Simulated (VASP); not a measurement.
# LiGa3 (Fm-3m) in VASP: notebook, part 2 of 2

VASP 6.6.1. Earlier steps stand in the parts before.

### 4 Relaxation of cell and atoms, PBEsol+D4, target pressure 45 GPa, at which the enthalpy is minimised

The input, INCAR:

```
PREC = Accurate ; ENCUT = 750
EDIFF = 1E-7 ; ISMEAR = 0
SIGMA = 0.05 ; LREAL = F
LASPH = T ; NELM = 120
ALGO = Normal ; ISIF = 3
LWAVE = F ; LCHARG = F
GGA = PS ; IVDW = 13
IBRION = 2 ; NSW = 80
EDIFFG = -0.02 ; PSTRESS = 450.0
GGA_COMPAT = F ; NELMIN = 4
```

The input, KPOINTS:

```
Automatic mesh
0
Gamma
  6 6 6
```

The input, POSCAR:

```
LiGa3
1.0
    0.0000000000      3.2300000000      3.2300000000
    3.2300000000      0.0000000000      3.2300000000
    3.2300000000      3.2300000000      0.0000000000
Li Ga
1 3
Direct
    0.0000000000      0.0000000000      0.0000000000
    0.5000000000      0.5000000000      0.5000000000
    0.2500000000      0.2500000000      0.2500000000
    0.7500000000      0.7500000000      0.7500000000
```

Potentials or basis: VASP PAW PBE potentials, release 64 (Li_sv, Ga_d).

Command:

```
$ cat potpaw_PBE.64/Li_sv/POTCAR potpaw_PBE.64/Ga_d/POTCAR > POTCAR
$ mpirun -np 1 vasp_std > vasp.out
```

OUTCAR:

```text
PREC = Accurate
   ENCUT = 750
   EDIFF = 1E-7
   ISMEAR = 0
   LREAL = F
   LASPH = T
   NELM = 120
   ISIF = 3
   GGA = PS
   IVDW = 13
   IBRION = 2
   NSW = 80
   EDIFFG = -0.02
   PSTRESS = 450.0
   NELMIN = 4

 ion  position               nearest neighbor table
   1  0.000  0.000  0.000-
   2  0.500  0.500  0.500-   3 2.80   3 2.80   3 2.80   4 2.80   4 2.80   4 2.80   4 2.80   3 2.80

   3  0.250  0.250  0.250-   2 2.80   2 2.80   2 2.80   2 2.80
   4  0.750  0.750  0.750-   2 2.80   2 2.80   2 2.80   2 2.80

  LATTYP: Found a face centered cubic cell.
 ALAT       =     6.4600000000

  Lattice vectors:

 A1 = (   0.0000000000,   3.2300000000,   3.2300000000)
 A2 = (   3.2300000000,   0.0000000000,   3.2300000000)
 A3 = (   3.2300000000,   3.2300000000,   0.0000000000)

Analysis of symmetry for initial positions (statically):
=====================================================================
 Subroutine PRICEL returns:
 Original cell was already a primitive cell.

 Routine SETGRP: Setting up the symmetry group for a
 face centered cubic supercell.

 Subroutine GETGRP returns: Found 48 space group operations
 (whereof 48 operations were pure point group operations)
 out of a pool of 48 trial point group operations.

The static configuration has the point symmetry O_h .

[... 147 lines left out ...]
--------------------------------------- Ionic step        1  -------------------------------------------

 number of electron      42.0000008 magnetization

 Free energy of the ion-electron system (eV)
  ---------------------------------------------------
  ext. energy  EPLUGINS =         0.00000000
  ---------------------------------------------------
  free energy    TOTEN  =       -12.56034830 eV

  energy without entropy =      -12.55581164  energy(sigma->0) =      -12.55807997

------------------------ aborting loop because EDIFF is reached ----------------------------------------

  DFT-D4 for vdW energy calculation

  Edisp (eV):   -0.80468
[... 35 lines left out ...]
--------------------------------------- Ionic step        2  -------------------------------------------

 number of electron      42.0000000 magnetization

 E-fermi :  17.1001     XC(G=0): -15.4393

 val. band max:       17.0979948204   @ k =   0.5000   0.5000   0.0000
 cond. band min:      17.1449636139   @ k =  -0.3333   0.3333   0.1667
 fundamental gap:      0.0469687935
 Fermi energy:        17.1000669425

 k-point     1 :       0.0000    0.0000    0.0000
  band No.  band energies     occupation
      1     -31.4244      2.00000
      2      -2.5717      2.00000
      3      -2.5717      2.00000
      4      -2.5188      2.00000
      5      -2.0856      2.00000
      6      -2.0856      2.00000
[... 568 lines left out ...]
--------------------------------------- Ionic step        5  -------------------------------------------

 number of electron      41.9999999 magnetization

 Free energy of the ion-electron system (eV)
  ---------------------------------------------------
  ext. energy  EPLUGINS =         0.00000000
  ---------------------------------------------------
  free energy    TOTEN  =       -10.28502939 eV

  energy without entropy =      -10.28326507  energy(sigma->0) =      -10.28414723

 E-fermi :   9.7167     XC(G=0): -12.7899

 val. band max:        9.6722614326   @ k =   0.3333   0.0000   0.0000
 cond. band min:       9.7660162698   @ k =   0.3333   0.3333   0.0000
 fundamental gap:      0.0937548372
 Fermi energy:         9.7167119057

 k-point     1 :       0.0000    0.0000    0.0000
  band No.  band energies     occupation
      1     -36.8227      2.00000
      2      -6.6216      2.00000
      3      -6.6216      2.00000
      4      -6.4627      2.00000
      5      -6.4627      2.00000
      6      -6.4627      2.00000
[... 476 lines left out ...]
  energy  without entropy=      -11.4490082027  energy(sigma->0) =      -11.44989036

  enthalpy is  TOTEN    =         1.2268540096 eV   P V=       12.6776265269

 reached required accuracy - stopping structural energy minimisation
```

OSZICAR:

```text
N       E                     dE             d eps       ncg     rms          rms(c)
DAV:   1     0.270565932190E+03    0.27057E+03   -0.25790E+04   800   0.368E+03
DAV:   2     0.157830945328E+02   -0.25478E+03   -0.25248E+03   824   0.572E+02
DAV:   3    -0.115606696062E+02   -0.27344E+02   -0.27027E+02  1070   0.150E+02
[... 62 lines left out ...]
DAV:   4    -0.102850099046E+02    0.22041E-02   -0.23781E-03   911   0.801E-01    0.954E-03
DAV:   5    -0.102850275647E+02   -0.17660E-04   -0.21074E-04   992   0.325E-01    0.601E-03
DAV:   6    -0.102850290508E+02   -0.14861E-05   -0.14440E-05  1225   0.619E-02    0.432E-03
DAV:   7    -0.102850293951E+02   -0.34432E-06   -0.12426E-06  1117   0.188E-02    0.207E-03
DAV:   8    -0.102850293894E+02    0.56853E-08   -0.51784E-07   987   0.212E-02
   5 F= 0.12268540E+01 E0= 0.12277362E+01  d E =-.433763E+01
```

Wall time 2.6 min (1 thread of AMD EPYC 9R45 (Zen 5), shared host); peak memory 0.26 GiB.

What came out:

```yaml
Free_energy: -11.4508 eV
Relaxed_volume: 11.28 Å³/atom
Relaxed_cell: a = 3.997 Å, b = 3.997 Å, c = 3.997 Å, α = 60.00°, β = 60.00°, γ = 60.00°
Space_group_after_relaxing_to_0.1_Å: Fm-3m (No. 225)
Energy_change_on_relaxing_the_run_minimises_the_enthalpy: +478.6 meV/atom
Ionic_steps: 5
Pressure_after_relaxing: 45.0 GPa
Band_gap_on_the_k_mesh: zero (bands 21 and 22 overlap by 0.87 eV)
Dispersion_energy_per_atom: -0.291 eV
```

Step by step:
| step | energy change (eV) | largest force (eV/Å) | pressure (GPa) | volume (Å³) |
| --- | --- | --- | --- | --- |
| 1 | 0.0000 | 0.0000 | -2.57 | 67.40 |
| 2 | 13.8483 | 0.0000 | 261.78 | 29.43 |
| 3 | 1.4675 | 0.0000 | 37.06 | 46.88 |
| 4 | 1.7407 | 0.0000 | 41.96 | 45.78 |
| 5 | 1.9143 | 0.0000 | 45.05 | 45.14 |

Final structure:
```cif
data_structure
_symmetry_space_group_name_H-M 'P 1'
_symmetry_Int_Tables_number 1
_cell_length_a 3.9965
_cell_length_b 3.9965
_cell_length_c 3.9965
_cell_angle_alpha 60.000
_cell_angle_beta 60.000
_cell_angle_gamma 60.000
_cell_volume 45.14
loop_
_atom_site_label
_atom_site_type_symbol
_atom_site_fract_x
_atom_site_fract_y
_atom_site_fract_z
_atom_site_occupancy
Li1 Li 0.00000 0.00000 0.00000 1
Ga1 Ga 0.50000 0.50000 0.50000 1
Ga2 Ga 0.25000 0.25000 0.25000 1
Ga3 Ga 0.75000 0.75000 0.75000 1
```

Caveat: the cell is relaxed towards a set pressure, so the run minimises the enthalpy, not the energy; the volume moved by over 15 % at a fixed basis, so the end points are rough; the PAW data sets were made with another functional, which shifts forces and pressure a little.

### 5 Summary

| cell | gap on the mesh (eV) | pressure (GPa) |
| --- | --- | --- |
| relaxed to 15 GPa | none | 15.1 |
| relaxed to 30 GPa | none | 29.9 |
| relaxed to 45 GPa | none | 45.0 |

Alike in all rows: task relaxation of cell and atoms; level PBEsol+D4; potentials or basis VASP PAW PBE potentials, release 64 (Li_sv, Ga_d); no spin polarisation; k mesh 6 × 6 × 6; cutoff (eV) 750; smearing gaussian 0.05 eV.

Caveats: the cell is relaxed towards a set pressure, so the run minimises the enthalpy, not the energy; the volume moved by over 15 % at a fixed basis, so the end points are rough; the PAW data sets were made with another functional, which shifts forces and pressure a little.

Total energies depend on the potentials used, so only differences within one code and one set of settings carry meaning.

The gap in the log of VASP goes by the Fermi energy; the results here count the filled bands.